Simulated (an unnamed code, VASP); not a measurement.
**Cross-check of Hf2NiCS2O2 (1T-NiS2 under Hf2CO2 MXene, AA') between VASP and the unnamed code**

One calculation is typed for both programs; each brings its own data sets. How far apart do they land? Of the first pair: The structure shown is the start of the unnamed-code relaxation below; VASP solves that cell, so the two are compared at the walk's first step.

Method: plane waves, with VASP 6.6.1 beside it; PBE with D3(BJ), in the unnamed code.

## (1) Starting point

The cell holds 8 atoms: 2 S, 1 Ni, 2 O, 2 Hf and 1 C. Cell: a = 3.320 Å, b = 3.319 Å, c = 50.840 Å, α = 90.0°, β = 90.0°, γ = 120.0°. Vacuum lies along c.

## (2) the unnamed code: relaxation, PBE with D3(BJ)

The unnamed code runs on its default PAW (the set named soft_2) files.

The two programs are compared at the cell with which this relaxation starts, whose forces are those of its first step.

input.yaml reads:

```yaml
crystal:
  lattice:
    - [3.3195, 0.0, 0.0]
    - [-1.65975, 2.8747713279, 0.0]
    - [0.0, 0.0, 50.8403595318]
  atoms:
    - { symbol: S, position: [0.6666666667, 0.3333333333, 0.4022394843] }
    - { symbol: Ni, position: [0.0, 0.0, 0.42227684] }
    - { symbol: S, position: [0.3333333333, 0.6666666667, 0.4423141958] }
    - { symbol: O, position: [0.0, 0.0, 0.5003389624] }
    - { symbol: Hf, position: [0.6666666667, 0.3333333333, 0.5235237242] }
    - { symbol: C, position: [0.3333333333, 0.6666666667, 0.5490497391] }
    - { symbol: Hf, position: [0.0, 0.0, 0.5745757539] }
    - { symbol: O, position: [0.6666666667, 0.3333333333, 0.5977605157] }
  periodic: [true, true, false]
kpoints:
  mp_grid: { grid: [12, 12, 1] }
hamiltonian:
  xc: pbe
  dispersion: d3bj
scf:
  occupations: { method: fermi_dirac, width: 0.05 }
  convergence: { dr2_threshold: 1.0e-09 }
relax:
  f_tol: 0.004
  max_steps: 90
  cell: {}
output:
  write_potential: true
  write_density: true
  volumetric_format: npy
```

Run with:

```
$ dft run input.yaml --threads 2 --pin off --max-ram 3072MiB --backend cpu --events-out ev --progress --plain --runs-dir out
```

Numbers of over 12 decimals in the logs are rounded to 6 here.

The log of the run:

```text
Warning: relax.cell: scf.convergence.dr2_threshold = 1e-9 eV is looser than the 2.01198166123e-10 eV advised for a relaxation that steers and ends on the stress (1e-10 eV for each atom of the cell: 8, times the square of relax.cell.stress_2d_tol = 0.05 N/m over 19.9 Å (the atoms' height at the walk's start and 5 Å past either face), 2.507e-2 GPa, over a crystal's default 0.05). What an SCF threshold leaves in a stress goes as its square root, and in the free energy as the threshold itself, and one threshold admits the most on a small cell: [figures from the program's tests cut] Set scf.convergence.dr2_threshold to 2.01198166123e-10 eV or tighter. [rest of the remark cut]
Engine: dft, x86_64-unknown-linux-gnu
Pseudopotentials: kind: paw
Pseudopotential: S, paw, valence charge 6, recommended cutoff 420 eV (normal), S.paw
Pseudopotential: Ni, paw, valence charge 18, recommended cutoff 420 eV (normal), Ni.paw
Pseudopotential: O, paw, valence charge 6, recommended cutoff 420 eV (normal), O.paw
Pseudopotential: Hf, paw, valence charge 26, recommended cutoff 420 eV (normal), Hf.paw
Pseudopotential: C, paw, valence charge 4, recommended cutoff 420 eV (normal), C.paw
Functional definition: PBE
  parameter kappa = 0.804
  parameter beta = 0.066725
  exchange = pbe_x(kappa = kappa, mu = beta*pi^2/3)
  correlation = pbe_c(beta = beta)
Crystal: 8 atoms, lattice volume = 485.160 Å³
Basis set: ecut = 420 eV, 9637 PW (Γ), exchange–correlation on 48×48×720 points (8 copies of the dense FFT grid, shifted against one another)
Bands: 59, of which v1, the nominal top of the filled ones, is band 49 counted from 1 (48 counted from 0)
Symmetry: 6 space group operations
Space group: P3m1 (ITA 156), of the structure as read, at distance tolerance 7.9e-5 Å
k-points: 19 of 144 (time reversal used)
Non-local potential: S, projectors of the file, l = 0: 2, l = 1: 2, l = 2: 2
Non-local potential: Ni, projectors of the file, l = 0: 3, l = 1: 2, l = 2: 3, l = 3: 1
Non-local potential: O, projectors of the file, l = 0: 2, l = 1: 2, l = 2: 1
Non-local potential: Hf, projectors of the file, l = 0: 3, l = 1: 2, l = 2: 2, l = 3: 3
Non-local potential: C, projectors of the file, l = 0: 2, l = 1: 2, l = 2: 1
PAW form: soft (Blöchl's): semilocal exchange-correlation on the pseudo side does not see the compensation charge
PAW one-centre angular grid: S, 110 points (default); XC on 64 Gauss nodes
PAW one-centre angular grid: Ni, 590 points (default); XC on 64 Gauss nodes
PAW one-centre angular grid: O, 110 points (default); XC on 64 Gauss nodes
PAW one-centre angular grid: Hf, 590 points (default); XC on 64 Gauss nodes
PAW one-centre angular grid: C, 110 points (default); XC on 64 Gauss nodes
Initial density: superposition of atomic densities (neutral atoms: chi_scale 0, normalization atom), corrected by the library's trained network
Initial wavefunctions: pseudopotential atomic-orbital guess
Functional: x = pbe(κ = 0.804, μ = 0.219515), c = pbe(β = 0.066725)
SCF iter   1: F=—  HF=-40480.017464 eV  |F-HF|=—  |Δ(HF+E_count)|=         —  Δρ=3.38e-3  dr2=4.26e-1  ethr=1.77e-3  ⟨swp⟩=14.8  Hψ=7437  notcnv=0  defer=18
preconditioner: auto → Resta (q_TF=auto, 2.090 Å⁻¹)  ε∞=2.1  [insulator: Δε(μ)=0.546 eV  Ē_g=14.804 eV  σ=0.050 eV  W_gap=0.99  n_scr=32 (ndim 8)  ℏωp=15.6 eV  f_vac=0.746  D(μ)=0.03/eV (n_scr^D=0)  ε∞_Penn≈2.1  vacuum switching on, ρ_ref=1.6e-2 e/Å³]
SCF iter   2: F=—  HF=-40480.561788 eV  |F-HF|=—  |Δ(HF+E_count)|=   5.44e-1  Δρ=1.14e-2  dr2=3.05e1  ethr=4.35e-4  ⟨swp⟩=4.9  Hψ=2442  notcnv=0  defer=49  recentre
preconditioner: auto → LDOS  [insulator: Δε(μ)=0.120 eV  Ē_g=11.610 eV  σ=0.050 eV  W_gap=0.53  n_scr=32 (ndim 8)  ℏωp=14.5 eV  f_vac=0.746  D(μ)=1.98/eV (n_scr^D=12)  ε∞_Penn≈2.6  β→1.0]
SCF iter   3: F=—  HF=-40480.010362 eV  |F-HF|=—  |Δ(HF+E_count)|=   5.51e-1  Δρ=2.53e-3  dr2=3.39e-1  ethr=4.35e-4  ⟨swp⟩=4.4  Hψ=2060  notcnv=0  defer=48
SCF iter   4: F=—  HF=-40479.994436 eV  |F-HF|=—  |Δ(HF+E_count)|=   1.59e-2  Δρ=1.99e-3  dr2=2.06e-1  ethr=3.46e-4  ⟨swp⟩=2.4  Hψ=1398  notcnv=0  defer=41
SCF iter   5: F=—  HF=-40479.981544 eV  |F-HF|=—  |Δ(HF+E_count)|=   1.29e-2  Δρ=7.74e-4  dr2=7.85e-3  ethr=2.10e-4  ⟨swp⟩=2.8  Hψ=1527  notcnv=0  defer=41
SCF iter   6: F=—  HF=-40479.984251 eV  |F-HF|=—  |Δ(HF+E_count)|=   2.71e-3  Δρ=6.51e-4  dr2=8.47e-2  ethr=8.01e-6  ⟨swp⟩=3.1  Hψ=2250  notcnv=0  defer=48
[...]
SCF iter   4: F=—  HF=-40481.323009 eV  |F-HF|=—  |Δ(HF+E_count)|=   1.70e-9  Δρ=1.07e-6  dr2=4.89e-9  ethr=1.06e-11  ⟨swp⟩=2.9  Hψ=2227  notcnv=0
SCF iter   5: F=—  HF=-40481.323009 eV  |F-HF|=—  |Δ(HF+E_count)|=  5.82e-10  Δρ=7.65e-7  dr2=2.23e-9  ethr=4.99e-12  ⟨swp⟩=2.6  Hψ=1627  notcnv=0
SCF iter   6: F=-40481.323009 eV  HF=-40481.323009 eV  |F-HF|=3.35e-10  |Δ(HF+E_count)|=  6.26e-10  Δρ=3.69e-7  dr2=7.90e-10  ethr=1.02e-12  ⟨swp⟩=18.0  Hψ=12102  notcnv=0
SCF 11 converged in 6 iterations: F = -40481.323009 eV  dr2 = 7.90e-10
relax step  11: F+E_penalty+E_count = -40481.32300940 eV  Δ(F+E_penalty+E_count) = +8.362e-5 eV  max|allowed force component| = 7.379e-4 eV/Å  Δτ_max = 0.0000 Å  P = +0.000 N/m  Ω = 472.060 Å³  fix = [c, alpha, beta]  reactions: c +0.000 N/m  stress off target by 4.78e-4 N/m on what of the cell is left free  SCF on the basis re-selected at this cell (its energy is not comparable with the rows above)  (6 SCF iters)
basis re-selected at this cell: Δ(F+E_penalty+E_count) = +8.362e-5 eV, ΔP = -0.001 N/m vs the last step (what re-selecting the basis moved, of the pressure what is left beyond the Pulay correction that the steps carried, after the strain that the cell walked since its last selection, with what the two solves' SCF thresholds leave and, on support functions, any second-order correction that the steps lacked; it is no m [...]
WARN: The output density's exchange-correlation potential varies sharply where the density is thin. Do not read a vacuum level from v_tot or v_xc, or from such a field of the output density. On a cell that repeats whose density bears no net charge and no dipole along the vacuum's axis use v_es (v_loc + v_h of the components); under efield.dipole_correction with no amplitude use v_es + v_field, which holds any externa [...]
SCF converged after 6 iterations
Free energy (F): -40481.323009 eV
Harris-Foulkes:  -40481.323009 eV  (|F-HF|=3.35e-10)
Internal energy: -40481.321420 eV  (E = F + TS)
E sigma→0 (E₀):  -40481.322215 eV
Entropy (-TS):   -0.001589 eV (-0.199 meV/atom)
Fermi energy:    -5.325753 eV
--- Per-component energies (eV) ---
  E_band       = -2338.911004
  E_kinetic    = 1777.089904
  E_local      = -861532.749028  (includes V_loc(G=0)·N_el)
  E_nonlocal   = -1676.957717
  E_hartree    = 428957.536267
  E_xc         = -1075.417159
  E_vxc        = -1065.468935  (∫ρ·V_xc dr)
  E_paw        = -17095.083897  (= ΣΔE_a)
  E_vpaw       = 2244.106825  (= ΣTr[D̂ρ^β])
  E_aug_tail   = 0.005485  (compensation charges beyond the density's cutoff)
  E_ewald      = 410166.199884
  E_disp       = -1.945159  (pairwise vdW)
  E_smearing   = -0.001589  (= −TS)
  E_closure    = 0.000000  (closes the sum)
  Σ components = -40481.323009   (vs F -40481.323009, Δ=0.00e0)
--- Forces (eV/Å), atoms counted from 1 ---
  atom   1  S      0.00000000     0.00000000    -0.00073917
  atom   2  Ni     0.00000000     0.00000000    -0.00001948
  atom   3  S     -0.00000000    -0.00000000     0.00063811
  atom   4  O      0.00000000     0.00000000    -0.00037638
  atom   5  Hf     0.00000000     0.00000000     0.00031179
  atom   6  C     -0.00000000    -0.00000000    -0.00008054
  atom   7  Hf    -0.00000000    -0.00000000    -0.00000583
  atom   8  O     -0.00000000    -0.00000000     0.00026121
  max |Σ_I F_I| component: 1.03e-5 eV/Å
--- 2D stress c σ (N/m, compression-positive) ---
        0.000478       0.000000       0.000000
        0.000000       0.000478       0.000000
        0.000000       0.000000       0.000000
  P = ½ c Tr σ = 0.0005 N/m
--- Band table (eV; the first three rows and the last of 19) ---
  k-point 0: bands = [... 45 lower, -5.5238, -5.5238, -5.4389, -5.4389, -3.6512, -3.6512, -3.1999, -3.1999, ... 6 higher]
  k-point 1: bands = [... 45 lower, -6.0023, -5.8130, -5.7023, -5.6023, -4.0481, -3.7196, -3.2524, -2.8796, ... 6 higher]
  k-point 2: bands = [... 45 lower, -6.3503, -6.1538, -6.0322, -5.8789, -4.7905, -3.8403, -3.6188, -2.2992, ... 6 higher]
  k-point 18: bands = [... 45 lower, -7.8504, -7.8218, -7.1073, -7.1052, -4.8628, -4.8494, -2.8625, -1.9206, ... 6 higher]
  the weakly bound empty levels are not read free of the cell's end (no_gap_told)
--- Relaxed structure (9 steps of the walk, 9 accepted, 2 SCFs on fresh bases) ---
  F+E_penalty+E_count = -40481.32300940 eV   max|allowed force component| = 7.379e-4 eV/Å   (the final SCF, on the basis selected at the relaxed cell)
  cell:  # Å, volume = 472.0601 Å³
    - [3.274379, -3.3395928154524414e-18, 0]
    - [-1.637190, 2.835696, 0]
    - [0, 0, 50.8403595318]
  atoms:
    - { symbol: S, position: [0.666667, 0.333333, 0.400092] }
    - { symbol: Ni, position: [1.8942276453721704e-17, -9.251858538489224e-17, 0.423684] }
    - { symbol: S, position: [0.333333, 0.666667, 0.447161] }
    - { symbol: O, position: [2.0379467590574256e-17, -9.251858538489054e-17, 0.503014] }
    - { symbol: Hf, position: [0.666667, 0.333333, 0.521165] }
    - { symbol: C, position: [0.333333, 0.666667, 0.548205] }
    - { symbol: Hf, position: [1.8072865138962685e-17, -9.25185853848903e-17, 0.575216] }
    - { symbol: O, position: [0.666667, 0.333333, 0.593543] }
```

Elapsed: 13 min, on 2 threads of Intel Xeon at 2.50GHz (Skylake/Cascade Lake), shared host; peak memory 1 GiB.

[end of part 1 of 2]

[Lines on the potential files, build, host, timing and source positions are cut from VASP's logs without a mark.]

[Logs are printed without paths, hosts, clocks, repeated set-up lines and the standing remarks that a program may print on its own settings, such as how far it seeks lower states.]

[Hosts, paths, dates, database ids (printed as entryN), source tags and the programs' standing remarks are cut or masked in the printed files.]

[VASP runs that did not converge can be left out without a line of their own.]
